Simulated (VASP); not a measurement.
YI:

```xyz
2
Lattice="0.0000 3.0374 3.0374 3.0374 0.0000 3.0374 3.0374 3.0374 0.0000" Properties=species:S:1:pos:R:3 pbc="T T T"
Y     0.0000    0.0000    0.0000
I     3.0374    3.0374    3.0374
```

The cell was built by a generator and needn't be a form met in nature.

```yaml
Program: VASP 6.6.1
Task: relaxation of cell and atoms
Functional: PBE
Potentials_or_basis: VASP PAW PBE potentials, release 64 (Y_sv, I)
Cutoff: 600 eV
k_mesh: 8 × 8 × 8
Occupations: gaussian, width 0.05 eV
Spin: no spin polarisation
```

At the start: pressure 3.6 GPa; volume 28.02 Å³/atom.

**Question.** Where does the relaxation end?

**Answer.** Over 3 steps the energy falls by 19.5 meV/atom and the volume is 29.92 Å³/atom (+6.8 %); space group Fm-3m (No. 225, to 0.05 Å).

Step by step:
```tsv
step	energy change (eV)	largest force (eV/Å)	pressure (GPa)	volume (Å³)
1	0.0000	0.0000	3.58	56.04
2	-0.0344	0.0000	-0.86	61.28
3	-0.0389	0.0000	-0.06	59.84
```

Final structure:
```
Y I
1.0
     0.00000    3.10441    3.10441
     3.10441    0.00000    3.10441
     3.10441    3.10441    0.00000
Y I
1 1
Cartesian
  0.0000 0.0000 0.0000
  3.1044 3.1044 3.1044
```

Time and hardware: the PBE cell relaxation behind this (2 atoms in its input) took 2.1 min of wall time on one MPI rank of Intel Xeon Platinum 8488C (Sapphire Rapids). Command: `mpirun -np 1 vasp_std > vasp.out`. The host was shared with other jobs, which can slow a run.
